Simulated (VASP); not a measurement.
Computed with SCAN meta-GGA, VASP's PBE PAW potentials (set 64) (plane waves; VASP).

VASP input:

File KPOINTS:
```
Automatic mesh
0
Gamma
8 8 8
0 0 0
```

INCAR:
```
! general
SYSTEM  = EuS
PREC    = Accurate
ENCUT   = 520   ! plane-wave cut-off (eV)
LREAL   = F   ! projection in real space or not
LASPH   = T   ! aspherical one-centre terms

! electronic loop
EDIFF   = 1E-7   ! SCF stop (eV)
NELM    = 100   ! most electronic steps
ALGO    = Normal   ! blocked Davidson
LMAXMIX = 6   ! l cut-off of mixed one-centre charges
LMIXTAU = T

! smearing
ISMEAR  = 0   ! Gaussian
SIGMA   = 0.05

! functional
METAGGA = SCAN

! ions
ISIF    = 2

! output
LWAVE   = F
LCHARG  = F
```

File POSCAR:
```
EuS
1.0
  0.0000000000   2.8517408128   2.8517408128
  2.8517408128   0.0000000000   2.8517408128
  2.8517408128   2.8517408128   0.0000000000
Eu S
1 1
Cart
  0.0000000000   0.0000000000   0.0000000000
  2.8517408128   2.8517408128   2.8517408128
```

POTCAR, in this order: Eu_2 S (PBE.64 set). Program: vasp_std.

The run wrote:

### OSZICAR
```
       N       E                     dE             d eps       ncg     rms          rms(c)
DAV:   1     0.258173408767E+02    0.25817E+02   -0.61935E+03   654   0.118E+03
DAV:   2    -0.523675079622E+02   -0.78185E+02   -0.73677E+02   945   0.290E+02
DAV:   3    -0.584482228004E+02   -0.60807E+01   -0.60081E+01  1019   0.689E+01
DAV:   4    -0.585664662823E+02   -0.11824E+00   -0.11792E+00  1036   0.818E+00
DAV:   5    -0.585697664140E+02   -0.33001E-02   -0.32991E-02  1018   0.118E+00    0.184E+01
DAV:   6    -0.568023978404E+02    0.17674E+01   -0.18356E+00  1007   0.177E+01    0.114E+01
DAV:   7    -0.569893091474E+02   -0.18691E+00   -0.42558E-01  1003   0.742E+00    0.321E+00
DAV:   8    -0.570510426961E+02   -0.61734E-01   -0.34375E-01   982   0.750E+00    0.116E+00
DAV:   9    -0.568049792047E+02    0.24606E+00   -0.32367E-01  1001   0.574E+00    0.116E+00
DAV:  10    -0.570274397460E+02   -0.22246E+00   -0.11064E-01  1009   0.342E+00    0.391E-01
DAV:  11    -0.569825564705E+02    0.44883E-01   -0.61978E-02  1033   0.234E+00    0.945E-01
DAV:  12    -0.570221201137E+02   -0.39564E-01   -0.54614E-02   999   0.226E+00    0.167E-01
DAV:  13    -0.570216058711E+02    0.51424E-03   -0.11586E-03   758   0.428E-01    0.454E-02
DAV:  14    -0.570217170324E+02   -0.11116E-03   -0.64969E-05   942   0.122E-01    0.752E-03
DAV:  15    -0.570217375983E+02   -0.20566E-04   -0.19773E-05  1003   0.764E-02    0.202E-02
DAV:  16    -0.570217292398E+02    0.83585E-05   -0.32388E-06   785   0.264E-02    0.553E-03
DAV:  17    -0.570217355401E+02   -0.63002E-05   -0.48293E-07   960   0.887E-03    0.477E-03
DAV:  18    -0.570217373116E+02   -0.17715E-05   -0.28531E-07   773   0.916E-03    0.224E-03
DAV:  19    -0.570217394907E+02   -0.21791E-05   -0.11576E-07   684   0.460E-03    0.661E-04
DAV:  20    -0.570217395878E+02   -0.97097E-07   -0.88038E-09   466   0.148E-03
   1 F= -.57021740E+02 E0= -.57021740E+02  d E =-.701994E-14
```

**OUTCAR**
```
------------------------ aborting loop because EDIFF is reached ----------------------------------------
  FORCE on cell =-STRESS in cart. coord.  units (eV):
  Direction    XX          YY          ZZ          XY          YZ          ZX
  --------------------------------------------------------------------------------------
  Total        1.3450638      1.3450638      1.3450638     -0.0000000      0.0000000     -0.0000000
  in kB       46.4615084     46.4615084     46.4615084     -0.0000000      0.0000000     -0.0000000
  external PRESSURE =      46.4615084 kB  Pullay stress =       0.0000000 kB
  volume of cell :       46.38
      direct lattice vectors                 reciprocal lattice vectors
     0.000000000  2.851740813  2.851740813    -0.175331502  0.175331502  0.175331502
     2.851740813  0.000000000  2.851740813     0.175331502 -0.175331502  0.175331502
     2.851740813  2.851740813  0.000000000     0.175331502  0.175331502 -0.175331502
 POSITION                                       TOTAL-FORCE (eV/Angst)
 -----------------------------------------------------------------------------------
      0.00000      0.00000      0.00000         0.000000      0.000000     -0.000000
      2.85174      2.85174      2.85174        -0.000000      0.000000      0.000000
 -----------------------------------------------------------------------------------
    total drift:                               -0.000000      0.000000      0.000000
  FREE ENERGIE OF THE ION-ELECTRON SYSTEM (eV)
  ---------------------------------------------------
  free  energy   TOTEN  =       -57.0217395878 eV

  energy  without entropy=      -57.0217395878  energy(sigma->0) =      -57.02173959
```
(Selected blocks of OUTCAR.)

The 4f electrons are frozen in the core of the lanthanide potential, so 4f levels, which can set the real gap, and their magnetism are missing.

The compound is EuS in the rock salt structure. This cell is one point of a volume scan, at 0.94 of the reference volume.
